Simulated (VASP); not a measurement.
All values below come from PBE GGA, VASP's PBE PAW potentials (set 64) (plane waves; VASP).

A VASP calculation is set up with these files.

**INCAR**
```
! general
SYSTEM =NaI(100) slab
PREC   =Normal
ENCUT  =400   ! plane-wave cut-off (eV)
LREAL  =.False.   ! projection in real space or not
LASPH  =.True.   ! aspherical one-centre terms

! electronic loop
EDIFF  =1E-5
NELM   =100
NELMIN =4
ALGO   =Normal   ! blocked Davidson
LMAXMIX=4

! smearing
ISMEAR =0   ! Gaussian
SIGMA  =0.05   ! width (eV)

! functional
GGA    =PE   ! PBE

! ions
IBRION =2   ! conjugate gradients
NSW    =50   ! most ionic steps
ISIF   =2
EDIFFG =-0.03   ! ionic stop

! output
LWAVE  =.True.
LCHARG =.False.

! other
LDIPOL =.True.
IDIPOL =3
DIPOL  =0.5 0.5 0.5
```

**POSCAR**
```
NaI(100) slab
1
    4.6131967683    -0.0000000000    -0.0000000000
   -0.0000000000     4.6131967683     0.0000000000
    0.0000000000     0.0000000000    28.1733886343
Na I
4 4
Direct
  0.0000000000   0.5000000000   0.3263240000
  0.5000000000   0.0000000000   0.4421080000
  0.0000000000   0.5000000000   0.5578920000
  0.5000000000   0.0000000000   0.6736760000
  0.0000000000   0.5000000000   0.4421080000
  0.5000000000   0.0000000000   0.3263240000
  0.0000000000   0.5000000000   0.6736760000
  0.5000000000   0.0000000000   0.5578920000
```

File KPOINTS:
```
Automatic mesh
0
Gamma
5 5 1
0 0 0
```

POTCAR, in this order: Na_pv I (PBE.64 set). Program: vasp_std.

Output of the run:

**OSZICAR**
```
...
DAV:  21    -0.212816300060E+02   -0.49662E-05   -0.33426E-07   307   0.366E-03
   1 F= -.21281630E+02 E0= -.21281630E+02  d E =-.212816E+02
       N       E                     dE             d eps       ncg     rms          rms(c)
DAV:   1    -0.212847122429E+02   -0.30872E-02   -0.48677E-01   412   0.275E+00    0.887E-02
DAV:   2    -0.212856154058E+02   -0.90316E-03   -0.96669E-03   481   0.475E-01    0.393E-02
DAV:   3    -0.212856183859E+02   -0.29800E-05   -0.29193E-04   516   0.906E-02    0.352E-02
DAV:   4    -0.212856023196E+02    0.16066E-04   -0.24852E-05   410   0.277E-02    0.220E-02
DAV:   5    -0.212855897280E+02    0.12592E-04   -0.23507E-05   377   0.279E-02    0.641E-03
DAV:   6    -0.212855905740E+02   -0.84603E-06   -0.20063E-05   389   0.189E-02
   2 F= -.21285591E+02 E0= -.21285591E+02  d E =-.396057E-02
       N       E                     dE             d eps       ncg     rms          rms(c)
DAV:   1    -0.212870554538E+02   -0.14657E-02   -0.43900E+00   408   0.830E+00    0.272E-01
DAV:   2    -0.212957160932E+02   -0.86606E-02   -0.92879E-02   482   0.145E+00    0.113E-01
DAV:   3    -0.212957417695E+02   -0.25676E-04   -0.28110E-03   485   0.281E-01    0.103E-01
DAV:   4    -0.212956112108E+02    0.13056E-03   -0.29024E-04   480   0.984E-02    0.655E-02
DAV:   5    -0.212955222388E+02    0.88972E-04   -0.19204E-04   448   0.835E-02    0.221E-02
DAV:   6    -0.212955277136E+02   -0.54749E-05   -0.16768E-04   413   0.527E-02    0.136E-02
DAV:   7    -0.212955586047E+02   -0.30891E-04   -0.55068E-05   371   0.343E-02    0.272E-02
DAV:   8    -0.212955587770E+02   -0.17232E-06   -0.20169E-06   305   0.809E-03
   3 F= -.21295559E+02 E0= -.21295559E+02  d E =-.139288E-01
       N       E                     dE             d eps       ncg     rms          rms(c)
DAV:   1    -0.212665771340E+02    0.28981E-01   -0.17681E+01   408   0.170E+01    0.560E-01
DAV:   2    -0.213063308874E+02   -0.39754E-01   -0.42164E-01   474   0.298E+00    0.224E-01
DAV:   3    -0.213065883583E+02   -0.25747E-03   -0.13279E-02   469   0.607E-01    0.210E-01
DAV:   4    -0.213061423288E+02    0.44603E-03   -0.13279E-03   472   0.207E-01    0.136E-01
DAV:   5    -0.213058892657E+02    0.25306E-03   -0.57850E-04   472   0.144E-01    0.566E-02
DAV:   6    -0.213058627111E+02    0.26555E-04   -0.74201E-04   517   0.132E-01    0.252E-02
DAV:   7    -0.213059595536E+02   -0.96842E-04   -0.34126E-04   388   0.695E-02    0.558E-02
DAV:   8    -0.213060159028E+02   -0.56349E-04   -0.20376E-05   325   0.301E-02    0.460E-02
DAV:   9    -0.213060882717E+02   -0.72369E-04   -0.14574E-05   338   0.149E-02    0.320E-02
DAV:  10    -0.213061502132E+02   -0.61941E-04   -0.10343E-05   331   0.113E-02    0.172E-02
DAV:  11    -0.213061949513E+02   -0.44738E-04   -0.66761E-06   331   0.823E-03    0.635E-03
DAV:  12    -0.213062261521E+02   -0.31201E-04   -0.46975E-06   314   0.784E-03    0.974E-04
DAV:  13    -0.213062342307E+02   -0.80786E-05   -0.13837E-06   315   0.415E-03
   4 F= -.21306234E+02 E0= -.21306234E+02  d E =-.246042E-01
       N       E                     dE             d eps       ncg     rms          rms(c)
DAV:   1    -0.213044877561E+02    0.17384E-02   -0.11831E+00   418   0.426E+00    0.140E-01
DAV:   2    -0.213067393581E+02   -0.22516E-02   -0.23938E-02   465   0.727E-01    0.599E-02
DAV:   3    -0.213067457749E+02   -0.64168E-05   -0.71067E-04   476   0.139E-01    0.548E-02
DAV:   4    -0.213067074527E+02    0.38322E-04   -0.76073E-05   437   0.476E-02    0.339E-02
DAV:   5    -0.213066736548E+02    0.33798E-04   -0.63890E-05   376   0.434E-02    0.909E-03
DAV:   6    -0.213066728660E+02    0.78874E-06   -0.47864E-05   378   0.279E-02
   5 F= -.21306673E+02 E0= -.21306673E+02  d E =-.250429E-01
       N       E                     dE             d eps       ncg     rms          rms(c)
DAV:   1    -0.213068715752E+02   -0.19792E-03   -0.11249E+00   401   0.499E+00    0.113E-01
DAV:   2    -0.213088613767E+02   -0.19898E-02   -0.20627E-02   436   0.819E-01    0.525E-02
DAV:   3    -0.213088901639E+02   -0.28787E-04   -0.54117E-04   488   0.148E-01    0.464E-02
DAV:   4    -0.213088846754E+02    0.54885E-05   -0.32438E-05   405   0.350E-02
   6 F= -.21308885E+02 E0= -.21308885E+02  d E =-.221181E-02
       N       E                     dE             d eps       ncg     rms          rms(c)
DAV:   1    -0.213078830883E+02    0.10071E-02   -0.18109E+00   400   0.633E+00    0.138E-01
DAV:   2    -0.213110764975E+02   -0.31934E-02   -0.33166E-02   443   0.104E+00    0.631E-02
DAV:   3    -0.213111227592E+02   -0.46262E-04   -0.87526E-04   487   0.187E-01    0.575E-02
DAV:   4    -0.213111135007E+02    0.92585E-05   -0.51701E-05   458   0.436E-02
   7 F= -.21311114E+02 E0= -.21311114E+02  d E =-.444063E-02
       N       E                     dE             d eps       ncg     rms          rms(c)
DAV:   1    -0.213002785265E+02    0.10844E-01   -0.72603E+00   400   0.128E+01    0.284E-01
DAV:   2    -0.213137261595E+02   -0.13448E-01   -0.14002E-01   441   0.211E+00    0.128E-01
DAV:   3    -0.213139397265E+02   -0.21357E-03   -0.38451E-03   465   0.389E-01    0.117E-01
DAV:   4    -0.213138925165E+02    0.47210E-04   -0.23588E-04   475   0.971E-02    0.757E-02
DAV:   5    -0.213138538690E+02    0.38647E-04   -0.21402E-04   475   0.944E-02    0.204E-02
DAV:   6    -0.213138638104E+02   -0.99414E-05   -0.85589E-05   437   0.321E-02
   8 F= -.21313864E+02 E0= -.21313864E+02  d E =-.719094E-02
       N       E                     dE             d eps       ncg     rms          rms(c)
DAV:   1    -0.212472335661E+02    0.66620E-01   -0.29367E+01   400   0.263E+01    0.618E-01
DAV:   2    -0.213091439975E+02   -0.61910E-01   -0.64566E-01   442   0.443E+00    0.263E-01
DAV:   3    -0.213103241638E+02   -0.11802E-02   -0.18925E-02   459   0.871E-01    0.243E-01
DAV:   4    -0.213101275295E+02    0.19663E-03   -0.11011E-03   486   0.211E-01    0.163E-01
DAV:   5    -0.213099404298E+02    0.18710E-03   -0.67141E-04   472   0.193E-01    0.598E-02
DAV:   6    -0.213099511332E+02   -0.10703E-04   -0.36490E-04   501   0.817E-02    0.276E-02
DAV:   7    -0.213099659084E+02   -0.14775E-04   -0.64106E-05   468   0.520E-02    0.352E-02
DAV:   8    -0.213099795916E+02   -0.13683E-04   -0.94913E-06   323   0.257E-02    0.228E-02
DAV:   9    -0.213100115134E+02   -0.31922E-04   -0.10705E-05   324   0.194E-02    0.766E-03
DAV:  10    -0.213100180219E+02   -0.65086E-05   -0.20993E-06   324   0.906E-03
   9 F= -.21310018E+02 E0= -.21310018E+02  d E =-.334516E-02
       N       E                     dE             d eps       ncg     rms          rms(c)
DAV:   1    -0.212765803095E+02    0.33431E-01   -0.18489E+01   402   0.207E+01    0.491E-01
DAV:   2    -0.213138460168E+02   -0.37266E-01   -0.38861E-01   443   0.344E+00    0.219E-01
DAV:   3    -0.213145189807E+02   -0.67296E-03   -0.11070E-02   457   0.651E-01    0.199E-01
DAV:   4    -0.213143865873E+02    0.13239E-03   -0.63520E-04   456   0.161E-01    0.132E-01
DAV:   5    -0.213142566445E+02    0.12994E-03   -0.47982E-04   450   0.154E-01    0.425E-02
DAV:   6    -0.213142587242E+02   -0.20797E-05   -0.19453E-04   437   0.530E-02    0.214E-02
DAV:   7    -0.213142535108E+02    0.52134E-05   -0.19029E-05   381   0.392E-02
  10 F= -.21314254E+02 E0= -.21314254E+02  d E =-.758064E-02
       N       E                     dE             d eps       ncg     rms          rms(c)
DAV:   1    -0.213086682522E+02    0.55905E-02   -0.46281E+00   458   0.978E+00    0.182E-01
DAV:   2    -0.213156757671E+02   -0.70075E-02   -0.71342E-02   422   0.146E+00    0.244E-02
DAV:   3    -0.213158948444E+02   -0.21908E-03   -0.22726E-03   507   0.272E-01    0.267E-02
DAV:   4    -0.213158985976E+02   -0.37531E-05   -0.77001E-05   401   0.513E-02
  11 F= -.21315899E+02 E0= -.21315899E+02  d E =-.164509E-02
```

### OUTCAR
```
------------------------ aborting loop because EDIFF is reached ----------------------------------------
  FORCE on cell =-STRESS in cart. coord.  units (eV):
  Direction    XX          YY          ZZ          XY          YZ          ZX
  --------------------------------------------------------------------------------------
  Total       -0.9148391     -0.9148391     -0.2125711      0.0000000      0.0000000      0.0000000
  in kB       -2.4446251     -2.4446251     -0.5680307      0.0000000      0.0000000      0.0000000
  external PRESSURE =      -1.8190936 kB  Pullay stress =       0.0000000 kB
  volume of cell :      599.57
      direct lattice vectors                 reciprocal lattice vectors
     4.613196768  0.000000000  0.000000000     0.216769423  0.000000000  0.000000000
     0.000000000  4.613196768  0.000000000     0.000000000  0.216769423  0.000000000
     0.000000000  0.000000000 28.173388634     0.000000000  0.000000000  0.035494488
 POSITION                                       TOTAL-FORCE (eV/Angst)
 -----------------------------------------------------------------------------------
      0.00000      2.30660      9.31976         0.000000     -0.000000      0.008752
      2.30660      4.61320     12.37153        -0.000000      0.000000      0.000702
      0.00000      2.30660     15.80186         0.000000      0.000000     -0.000702
      2.30660      4.61320     18.85363         0.000000      0.000000     -0.008752
      0.00000      2.30660     12.49943         0.000000      0.000000     -0.023194
      2.30660      4.61320      9.09714         0.000000     -0.000000      0.009688
      0.00000      2.30660     19.07625         0.000000      0.000000     -0.009688
      2.30660      0.00000     15.67396         0.000000      0.000000      0.023194
 -----------------------------------------------------------------------------------
    total drift:                                0.000000      0.000000      0.000000
  FREE ENERGIE OF THE ION-ELECTRON SYSTEM (eV)
  ---------------------------------------------------
  free  energy   TOTEN  =       -21.3158985976 eV

  energy  without entropy=      -21.3158985976  energy(sigma->0) =      -21.31589860

 reached required accuracy - stopping structural energy minimisation
```
(Selected blocks of OUTCAR.)

### CONTCAR
```
NaI(100) slab
   1.00000000000000
     4.6131967682999999    0.0000000000000000    0.0000000000000000
     0.0000000000000000    4.6131967682999999    0.0000000000000000
     0.0000000000000000    0.0000000000000000   28.1733886343000002
  Na              I
     4     4
Direct
     0.0000000000000000    0.5000000000000000    0.3308000651204214
     0.5000000000000000    1.0000000000000000    0.4391210715059843
     0.0000000000000000    0.5000000000000000    0.5608789284940155
     0.5000000000000000    1.0000000000000000    0.6691999348795785
     0.0000000000000000    0.5000000000000000    0.4436609597159647
     0.5000000000000000    1.0000000000000000    0.3228982445819847
     0.0000000000000000    0.5000000000000000    0.6771017554180153
     0.5000000000000000    0.0000000000000000    0.5563390402840352
```

The cell is a thin slab with vacuum, built from NaI (rock salt): (100) face.
